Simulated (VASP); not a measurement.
Level of theory: PBE GGA, VASP's PBE PAW potentials (set 64) (plane waves; VASP 6.6.1).

A VASP calculation is set up with these files.

KPOINTS:
```
kpoints
0
Gamma
5 5 5
0 0 0
```

**POSCAR**
```
MnSi
1
    4.5591370000     0.0000000000     0.0000000000
    0.0000000000     4.5591370000     0.0000000000
    0.0000000000     0.0000000000     4.5591370000
Mn Si
4 4
Direct
  0.3635400000   0.1364600000   0.8635400000
  0.1364600000   0.8635400000   0.3635400000
  0.8635400000   0.3635400000   0.1364600000
  0.6364600000   0.6364600000   0.6364600000
  0.6542200000   0.8457800000   0.1542200000
  0.8457800000   0.1542200000   0.6542200000
  0.1542200000   0.6542200000   0.8457800000
  0.3457800000   0.3457800000   0.3457800000
```

### INCAR
```
SYSTEM=MnSi
PREC=Accurate; ENCUT=300; LREAL=.FALSE.
LASPH=.TRUE.
EDIFF=1E-12; NELM=100; ALGO=Normal
LMAXMIX=4
ISMEAR=-1; SIGMA=0.1
GGA=PE
ISPIN=2
ISIF=2
LWAVE=.FALSE.; LCHARG=.FALSE.; LORBIT=11
```

POTCAR, in this order: Mn_pv Si (PBE.64 set). Program: vasp_std. The INCAR's line for the spin-polarised start is left out here.

What VASP printed:

**OUTCAR**
```
 ion  position               nearest neighbor table
   1  0.364  0.136  0.864-   5 2.30   6 2.40   7 2.40   8 2.40   8 2.55   7 2.55   6 2.55   2 2.80
                             2 2.80   3 2.80   4 2.80   3 2.80   4 2.80
   2  0.136  0.864  0.364-   6 2.30   5 2.40   7 2.40   8 2.40   7 2.55   5 2.55   8 2.55   1 2.80
                             1 2.80   3 2.80   3 2.80   4 2.80   4 2.80
   3  0.864  0.364  0.136-   7 2.30   6 2.40   5 2.40   8 2.40   6 2.55   5 2.55   8 2.55   1 2.80
                             4 2.80   2 2.80   2 2.80   1 2.80   4 2.80
   4  0.636  0.636  0.636-   8 2.30   6 2.40   7 2.40   5 2.40   5 2.55   6 2.55   7 2.55   2 2.80
                             3 2.80   1 2.80   3 2.80   1 2.80   2 2.80
   5  0.654  0.846  0.154-   1 2.30   2 2.40   3 2.40   4 2.40   4 2.55   3 2.55   2 2.55   8 2.82
                             6 2.82   6 2.82   8 2.82   7 2.82   7 2.82
   6  0.846  0.154  0.654-   2 2.30   1 2.40   3 2.40   4 2.40   3 2.55   1 2.55   4 2.55   8 2.82
                             5 2.82   5 2.82   7 2.82   7 2.82   8 2.82
   7  0.154  0.654  0.846-   3 2.30   2 2.40   1 2.40   4 2.40   2 2.55   1 2.55   4 2.55   8 2.82
                             8 2.82   5 2.82   6 2.82   6 2.82   5 2.82
   8  0.346  0.346  0.346-   4 2.30   2 2.40   3 2.40   1 2.40   1 2.55   2 2.55   3 2.55   5 2.82
                             6 2.82   7 2.82   7 2.82   5 2.82   6 2.82
  LATTYP: Found a simple cubic cell.
 ALAT       =     4.5591370000
 Subroutine PRICEL returns:
 Original cell was already a primitive cell.
 Subroutine GETGRP returns: Found 12 space group operations
The static configuration has the point symmetry C_3 .
 The point group associated with its full space group is T   .
The dynamic configuration has the point symmetry C_3 .
The overall configuration has the point symmetry C_3 .
 Subroutine INISYM returns: Found 12 space group operations
 Subroutine IBZKPT returns following result:
 Found     11 irreducible k-points:

 Following reciprocal coordinates:
            Coordinates               Weight
  0.000000  0.000000  0.000000      1.000000
  0.200000  0.000000  0.000000      6.000000
  0.400000  0.000000  0.000000      6.000000
  0.200000  0.200000  0.000000     12.000000
  0.400000  0.200000  0.000000     12.000000
 -0.200000  0.400000  0.000000     12.000000
  0.400000  0.400000  0.000000     12.000000
  0.200000  0.200000  0.200000      8.000000
  0.400000  0.200000  0.200000     24.000000
  0.400000  0.400000  0.200000     24.000000
  0.400000  0.400000  0.400000      8.000000
   k-points           NKPTS =     11   k-points in BZ     NKDIM =     11   number of bands    NBANDS=     48
   number of dos      NEDOS =    301   number of ions     NIONS =      8
   total plane-waves  NPLWV =  21952
   dimension x,y,z NGX =    28 NGY =   28 NGZ =   28
   dimension x,y,z NGXF=    56 NGYF=   56 NGZF=   56
   ions per type =               4   4
   PREC   = accura    normal or accurate (medium, high low for compatibility)
   ISTART =      0    job   : 0-new  1-cont  2-samecut
   ICHARG =      2    charge: 1-file 2-atom 10-const
   ISPIN  =      2    spin polarized calculation?
   LNONCOLLINEAR =      F non collinear calculations
   LSORBIT =      F    spin-orbit coupling
   INIWAV =      1    electr: 0-lowe 1-rand  2-diag
   ENCUT  =  300.0 eV  22.05 Ry    4.70 a.u.   6.44  6.44  6.44*2*pi/ulx,y,z
   NELM   =    100;   NELMIN=  2; NELMDL= -5     # of ELM steps
   EDIFF  = 0.1E-11   stopping-criterion for ELM
   LREAL  =      F    real-space projection
   NLSPLINE    = F    spline interpolate recip. space projectors
   LMAXMIX     =    4 max onsite mixed and CHGCAR
   VOSKOWN=      0    Vosko Wilk Nusair interpolation
   EDIFFG = 0.1E-10   stopping-criterion for IOM
   NSW    =      0    number of steps for IOM
   NBLOCK =      1;   KBLOCK =      1    inner block; outer block
   IBRION =     -1    ionic relax: 0-MD 1-quasi-New 2-CG
   NFREE  =      0    steps in history (QN), initial steepest desc. (CG)
   ISIF   =      2    stress and relaxation
   ISYM   =      2    0-nonsym 1-usesym 2-fastsym
   TEIN   =    0.0    initial temperature
   TEBEG  =    0.0;   TEEND  =   0.0 temperature during run
   SMASS  =  -3.00    Nose mass-parameter (am)
   PSTRESS=    0.0 pullay stress
   NELECT =      68.0000    total number of electrons
...
```

OSZICAR:
```
...
DAV:  12    -0.614520472850E+02   -0.91530E-04   -0.69053E-04  2288   0.155E-01    0.836E-02
DAV:  13    -0.614521210040E+02   -0.73719E-04   -0.10364E-04  2392   0.760E-02    0.395E-02
DAV:  14    -0.614521195333E+02    0.14706E-05   -0.83772E-06  2328   0.199E-02    0.217E-02
DAV:  15    -0.614521185352E+02    0.99813E-06   -0.35928E-06  2648   0.113E-02    0.613E-03
DAV:  16    -0.614521182244E+02    0.31080E-06   -0.38424E-07  2264   0.400E-03    0.343E-03
DAV:  17    -0.614521183240E+02   -0.99562E-07   -0.65413E-08  2448   0.173E-03    0.173E-03
DAV:  18    -0.614521183598E+02   -0.35878E-07   -0.27526E-08  2456   0.882E-04    0.436E-04
DAV:  19    -0.614521183721E+02   -0.12220E-07   -0.28352E-09  2480   0.278E-04    0.111E-04
DAV:  20    -0.614521183652E+02    0.68922E-08   -0.23609E-10  2744   0.106E-04    0.383E-05
DAV:  21    -0.614521183632E+02    0.19336E-08   -0.22011E-11  3688   0.281E-05    0.165E-05
DAV:  22    -0.614521183633E+02   -0.36380E-10   -0.78001E-12  4160   0.125E-05    0.437E-06
DAV:  23    -0.614521183621E+02    0.11387E-08    0.97895E-13  4152   0.417E-06    0.172E-06
DAV:  24    -0.614521183641E+02   -0.19554E-08   -0.27985E-12  4144   0.136E-06    0.762E-07
DAV:  25    -0.614521183642E+02   -0.12005E-09    0.33318E-13  4144   0.535E-07    0.280E-07
DAV:  26    -0.614521183627E+02    0.15389E-08   -0.18821E-12  4112   0.240E-07    0.793E-08
DAV:  27    -0.614521183634E+02   -0.77307E-09   -0.62643E-13  4096   0.663E-08    0.464E-08
DAV:  28    -0.614521183634E+02    0.45475E-10   -0.59281E-13  4096   0.271E-08    0.241E-08
DAV:  29    -0.614521183638E+02   -0.40200E-09    0.20280E-13  4088   0.130E-08    0.452E-09
DAV:  30    -0.614521183630E+02    0.76943E-09   -0.94137E-13  4024   0.557E-09    0.330E-09
DAV:  31    -0.614521183627E+02    0.33469E-09    0.25877E-12  4200   0.192E-09    0.168E-09
DAV:  32    -0.614521183641E+02   -0.13642E-08   -0.90346E-13  4112   0.823E-10    0.685E-10
DAV:  33    -0.614521183643E+02   -0.25284E-09   -0.24606E-12  4160   0.959E-10    0.207E-10
DAV:  34    -0.614521183635E+02    0.78762E-09   -0.11463E-12  4128   0.305E-10    0.256E-10
DAV:  35    -0.614521183629E+02    0.66029E-09    0.19296E-12  4048   0.273E-10    0.320E-10
DAV:  36    -0.614521183626E+02    0.22010E-09    0.18578E-12  4064   0.223E-10    0.283E-10
DAV:  37    -0.614521183627E+02   -0.34561E-10    0.13088E-12  4080   0.210E-10    0.228E-10
DAV:  38    -0.614521183636E+02   -0.90040E-09    0.88989E-13  4184   0.191E-10    0.152E-10
DAV:  39    -0.614521183639E+02   -0.32378E-09    0.42262E-12  4128   0.237E-10    0.123E-10
DAV:  40    -0.614521183627E+02    0.11587E-08    0.18127E-12  4104   0.186E-10    0.245E-10
DAV:  41    -0.614521183633E+02   -0.55843E-09   -0.24603E-12  4048   0.245E-10    0.660E-11
DAV:  42    -0.614521183636E+02   -0.30559E-09    0.13234E-12  4136   0.198E-10    0.932E-11
DAV:  43    -0.614521183628E+02    0.82582E-09   -0.45924E-13  4112   0.170E-10    0.206E-10
DAV:  44    -0.614521183634E+02   -0.58753E-09    0.11786E-12  4088   0.208E-10    0.943E-11
DAV:  45    -0.614521183631E+02    0.23101E-09    0.14674E-12  4104   0.219E-10    0.885E-11
DAV:  46    -0.614521183637E+02   -0.56934E-09    0.10612E-12  4152   0.181E-10    0.142E-10
DAV:  47    -0.614521183642E+02   -0.46020E-09    0.13744E-12  4104   0.199E-10    0.211E-10
DAV:  48    -0.614521183635E+02    0.70759E-09    0.12302E-12  4184   0.198E-10    0.848E-11
DAV:  49    -0.614521183636E+02   -0.98225E-10    0.13071E-13  4120   0.235E-10    0.865E-11
DAV:  50    -0.614521183632E+02    0.38563E-09    0.20783E-12  4056   0.193E-10    0.136E-10
DAV:  51    -0.614521183642E+02   -0.10295E-08    0.19759E-12  4008   0.177E-10    0.341E-10
DAV:  52    -0.614521183642E+02   -0.72760E-11    0.77637E-13  4136   0.225E-10    0.209E-10
DAV:  53    -0.614521183637E+02    0.48749E-09    0.23287E-12  4120   0.193E-10    0.100E-10
DAV:  54    -0.614521183628E+02    0.96406E-09    0.21811E-12  4008   0.176E-10    0.185E-10
DAV:  55    -0.614521183644E+02   -0.15916E-08    0.26714E-13  4136   0.223E-10    0.397E-10
DAV:  56    -0.614521183638E+02    0.54388E-09    0.78123E-13  4128   0.325E-10    0.858E-11
DAV:  57    -0.614521183643E+02   -0.52933E-09    0.47052E-12  4048   0.220E-10    0.260E-10
DAV:  58    -0.614521183639E+02    0.44565E-09    0.56168E-13  4120   0.178E-10    0.971E-11
DAV:  59    -0.614521183631E+02    0.77671E-09    0.61301E-12  4120   0.194E-10    0.929E-11
DAV:  60    -0.614521183630E+02    0.13824E-09    0.31283E-12  4088   0.184E-10    0.151E-10
DAV:  61    -0.614521183635E+02   -0.50750E-09    0.86207E-13  4112   0.182E-10    0.111E-10
DAV:  62    -0.614521183631E+02    0.41291E-09    0.25803E-12  4152   0.222E-10    0.171E-10
DAV:  63    -0.614521183638E+02   -0.70213E-09   -0.51750E-13  4040   0.203E-10    0.136E-10
DAV:  64    -0.614521183644E+02   -0.59481E-09    0.58795E-13  4024   0.211E-10    0.191E-10
DAV:  65    -0.614521183632E+02    0.11696E-08   -0.24651E-12  4048   0.185E-10    0.203E-10
DAV:  66    -0.614521183629E+02    0.30559E-09    0.22112E-13  4168   0.227E-10    0.189E-10
DAV:  67    -0.614521183640E+02   -0.10568E-08   -0.70526E-13  4120   0.192E-10    0.197E-10
DAV:  68    -0.614521183632E+02    0.74579E-09    0.43683E-15  4144   0.212E-10    0.150E-10
DAV:  69    -0.614521183641E+02   -0.86948E-09    0.12559E-12  4160   0.208E-10    0.223E-10
DAV:  70    -0.614521183647E+02   -0.61482E-09    0.26929E-13  4088   0.211E-10    0.276E-10
DAV:  71    -0.614521183630E+02    0.16516E-08    0.55593E-13  4168   0.193E-10    0.305E-10
DAV:  72    -0.614521183635E+02   -0.43656E-09    0.49971E-13  4112   0.286E-10    0.954E-11
DAV:  73    -0.614521183645E+02   -0.98589E-09    0.22576E-12  4144   0.215E-10    0.286E-10
DAV:  74    -0.614521183641E+02    0.31650E-09   -0.16521E-12  4088   0.189E-10    0.135E-10
DAV:  75    -0.614521183647E+02   -0.51659E-09    0.19442E-12  4088   0.185E-10    0.272E-10
DAV:  76    -0.614521183640E+02    0.67848E-09    0.43833E-12  4064   0.182E-10    0.109E-10
DAV:  77    -0.614521183636E+02    0.41109E-09    0.30560E-12  4128   0.220E-10    0.584E-11
DAV:  78    -0.614521183628E+02    0.76216E-09    0.12077E-12  4064   0.183E-10    0.235E-10
DAV:  79    -0.614521183644E+02   -0.15825E-08    0.12642E-12  4016   0.187E-10    0.361E-10
DAV:  80    -0.614521183635E+02    0.86038E-09    0.10489E-12  4128   0.282E-10    0.150E-10
DAV:  81    -0.614521183627E+02    0.81855E-09    0.48320E-13  4112   0.237E-10    0.312E-10
DAV:  82    -0.614521183639E+02   -0.12005E-08    0.18178E-13  4072   0.188E-10    0.204E-10
DAV:  83    -0.614521183630E+02    0.86948E-09   -0.13633E-12  4032   0.230E-10    0.230E-10
DAV:  84    -0.614521183646E+02   -0.15370E-08    0.46109E-13  4096   0.221E-10    0.350E-10
DAV:  85    -0.614521183634E+02    0.11532E-08    0.97650E-13  4152   0.262E-10    0.212E-10
DAV:  86    -0.614521183633E+02    0.13461E-09    0.34515E-12  4144   0.250E-10    0.111E-10
DAV:  87    -0.614521183628E+02    0.53296E-09    0.42675E-14  4024   0.188E-10    0.238E-10
DAV:  88    -0.614521183634E+02   -0.63847E-09   -0.50542E-13  4080   0.178E-10    0.856E-11
DAV:  89    -0.614521183638E+02   -0.40200E-09   -0.57233E-13  4024   0.201E-10    0.863E-11
DAV:  90    -0.614521183626E+02    0.11896E-08    0.88155E-13  4016   0.184E-10    0.369E-10
DAV:  91    -0.614521183630E+02   -0.38017E-09    0.20533E-12  4104   0.233E-10    0.174E-10
DAV:  92    -0.614521183631E+02   -0.67303E-10   -0.43403E-13  4120   0.197E-10    0.167E-10
DAV:  93    -0.614521183636E+02   -0.54752E-09    0.69738E-13  4136   0.173E-10    0.897E-11
DAV:  94    -0.614521183638E+02   -0.16735E-09    0.19773E-12  4080   0.206E-10    0.286E-11
DAV:  95    -0.614521183630E+02    0.79672E-09   -0.17812E-13  3992   0.190E-10    0.239E-10
DAV:  96    -0.614521183633E+02   -0.30741E-09    0.92249E-14  4120   0.207E-10    0.109E-10
DAV:  97    -0.614521183633E+02   -0.40018E-10    0.18952E-12  4056   0.202E-10    0.136E-10
DAV:  98    -0.614521183631E+02    0.24011E-09   -0.19042E-13  4096   0.182E-10    0.182E-10
DAV:  99    -0.614521183637E+02   -0.62028E-09    0.89950E-13  4040   0.204E-10    0.130E-10
DAV: 100    -0.614521183626E+02    0.11241E-08   -0.69068E-13  4136   0.234E-10
   1 F= -.61452118E+02 E0= -.61363640E+02  d E =-.176956E+00  mag=     3.9059
```

**OUTCAR**
```
------------------------ aborting loop EDIFF was not reached (unconverged)  ----------------------------
  FORCE on cell =-STRESS in cart. coord.  units (eV):
  Direction    XX          YY          ZZ          XY          YZ          ZX
  --------------------------------------------------------------------------------------
  Total       -3.6108696     -3.6108696     -3.6108696      0.0000000      0.0000000      0.0000000
  in kB      -61.0484249    -61.0484249    -61.0484249      0.0000000      0.0000000      0.0000000
  external PRESSURE =     -61.0484249 kB  Pullay stress =       0.0000000 kB
  volume of cell :       94.76
      direct lattice vectors                 reciprocal lattice vectors
     4.559137000  0.000000000  0.000000000     0.219339757  0.000000000  0.000000000
     0.000000000  4.559137000  0.000000000     0.000000000  0.219339757  0.000000000
     0.000000000  0.000000000  4.559137000     0.000000000  0.000000000  0.219339757
 POSITION                                       TOTAL-FORCE (eV/Angst)
 -----------------------------------------------------------------------------------
      1.65743      0.62214      3.93700         0.036037     -0.036037      0.036037
      0.62214      3.93700      1.65743        -0.036037      0.036037      0.036037
      3.93700      1.65743      0.62214         0.036037      0.036037     -0.036037
      2.90171      2.90171      2.90171        -0.036037     -0.036037     -0.036037
      2.98268      3.85603      0.70311         0.060564     -0.060564      0.060564
      3.85603      0.70311      2.98268        -0.060564      0.060564      0.060564
      0.70311      2.98268      3.85603         0.060564      0.060564     -0.060564
      1.57646      1.57646      1.57646        -0.060564     -0.060564     -0.060564
 -----------------------------------------------------------------------------------
    total drift:                               -0.000001     -0.000004      0.000000
  FREE ENERGIE OF THE ION-ELECTRON SYSTEM (eV)
  ---------------------------------------------------
  free  energy   TOTEN  =       -61.4521183626 eV

  energy  without entropy=      -61.2751623842  energy(sigma->0) =      -61.36364037

 total charge

# of ion       s       p       d       tot
------------------------------------------
    1        0.325   6.370   5.259  11.954
    2        0.325   6.370   5.259  11.954
    3        0.325   6.370   5.259  11.954
    4        0.325   6.370   5.259  11.954
    5        0.744   0.893   0.000   1.636
    6        0.744   0.893   0.000   1.636
    7        0.744   0.893   0.000   1.636
    8        0.744   0.893   0.000   1.636
--------------------------------------------------
tot          4.274  29.051  21.035  54.361

 magnetization (x)

# of ion       s       p       d       tot
------------------------------------------
    1        0.001   0.006   1.038   1.044
    2        0.001   0.006   1.038   1.044
    3        0.001   0.006   1.038   1.044
    4        0.001   0.006   1.038   1.044
    5       -0.013  -0.037   0.000  -0.051
    6       -0.013  -0.037   0.000  -0.051
    7       -0.013  -0.037   0.000  -0.051
    8       -0.013  -0.037   0.000  -0.051
--------------------------------------------------
tot         -0.051  -0.127   4.152   3.974
```
(Selected blocks of OUTCAR.)

### stdout
```
...
DAV:  81    -0.614521183627E+02    0.81855E-09    0.48320E-13  4112   0.237E-10    0.312E-10
DAV:  82    -0.614521183639E+02   -0.12005E-08    0.18178E-13  4072   0.188E-10    0.204E-10
DAV:  83    -0.614521183630E+02    0.86948E-09   -0.13633E-12  4032   0.230E-10    0.230E-10
DAV:  84    -0.614521183646E+02   -0.15370E-08    0.46109E-13  4096   0.221E-10    0.350E-10
DAV:  85    -0.614521183634E+02    0.11532E-08    0.97650E-13  4152   0.262E-10    0.212E-10
DAV:  86    -0.614521183633E+02    0.13461E-09    0.34515E-12  4144   0.250E-10    0.111E-10
DAV:  87    -0.614521183628E+02    0.53296E-09    0.42675E-14  4024   0.188E-10    0.238E-10
DAV:  88    -0.614521183634E+02   -0.63847E-09   -0.50542E-13  4080   0.178E-10    0.856E-11
DAV:  89    -0.614521183638E+02   -0.40200E-09   -0.57233E-13  4024   0.201E-10    0.863E-11
DAV:  90    -0.614521183626E+02    0.11896E-08    0.88155E-13  4016   0.184E-10    0.369E-10
DAV:  91    -0.614521183630E+02   -0.38017E-09    0.20533E-12  4104   0.233E-10    0.174E-10
DAV:  92    -0.614521183631E+02   -0.67303E-10   -0.43403E-13  4120   0.197E-10    0.167E-10
DAV:  93    -0.614521183636E+02   -0.54752E-09    0.69738E-13  4136   0.173E-10    0.897E-11
DAV:  94    -0.614521183638E+02   -0.16735E-09    0.19773E-12  4080   0.206E-10    0.286E-11
DAV:  95    -0.614521183630E+02    0.79672E-09   -0.17812E-13  3992   0.190E-10    0.239E-10
DAV:  96    -0.614521183633E+02   -0.30741E-09    0.92249E-14  4120   0.207E-10    0.109E-10
DAV:  97    -0.614521183633E+02   -0.40018E-10    0.18952E-12  4056   0.202E-10    0.136E-10
DAV:  98    -0.614521183631E+02    0.24011E-09   -0.19042E-13  4096   0.182E-10    0.182E-10
DAV:  99    -0.614521183637E+02   -0.62028E-09    0.89950E-13  4040   0.204E-10    0.130E-10
DAV: 100    -0.614521183626E+02    0.11241E-08   -0.69068E-13  4136   0.234E-10

 -----------------------------------------------------------------------------
|                                                                             |
|           W    W    AA    RRRRR   N    N  II  N    N   GGGG   !!!           |
|           W    W   A  A   R    R  NN   N  II  NN   N  G    G  !!!           |
|           W    W  A    A  R    R  N N  N  II  N N  N  G       !!!           |
|           W WW W  AAAAAA  RRRRR   N  N N  II  N  N N  G  GGG   !            |
|           WW  WW  A    A  R   R   N   NN  II  N   NN  G    G                |
|           W    W  A    A  R    R  N    N  II  N    N   GGGG   !!!           |
|                                                                             |
|     The electronic self-consistency was not achieved in the given           |
|     number of steps (NELM). The forces and other quantities evaluated       |
|     might not be reliable so examine the results carefully. If you find     |
|     spurious results, we suggest increasing NELM, if you were close to      |
|     convergence or switching to a different ALGO or adjusting the           |
|     density mixing parameters otherwise.                                    |
|                                                                             |
 -----------------------------------------------------------------------------

   1 F= -.61452118E+02 E0= -.61363640E+02  d E =-.176956E+00  mag=     3.9059
```

The run never met its EDIFF of 1E-12, which is finer than the numerical noise in the energy from step to step. The energy itself had settled long before the last step, so the warning doesn't make the last values unusable at these settings.

At this cut-off the stress carries a Pulay error, which pulls relaxed volumes low. The run has a spin-polarised start. Other spin orders were not tried in this run.

The structure comes from a computed database's MnSi entry; how it stands against other phases isn't given here. The cell was scaled from that entry's and not relaxed at this level, so the pressure of -61 kB reflects real strain as well as the Pulay error. The run is one of a series of settings (EDIFF = 1E-12 against the base run), some of them coarse on purpose.
